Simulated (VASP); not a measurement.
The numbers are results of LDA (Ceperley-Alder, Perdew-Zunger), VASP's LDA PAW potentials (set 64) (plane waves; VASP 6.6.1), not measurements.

Gaps are without spin-orbit coupling.

Task: Order these relaxed crystals by band gap, smallest first: AgI, P6_3mc (186); BN, F-43m (216); KGeCl3, Cm (8); BaO, Fm-3m (225).

Result: KGeCl3, Cm (8) (0.84 eV), AgI, P6_3mc (186) (1.13 eV), BaO, Fm-3m (225) (1.70 eV), BN, F-43m (216) (4.37 eV)
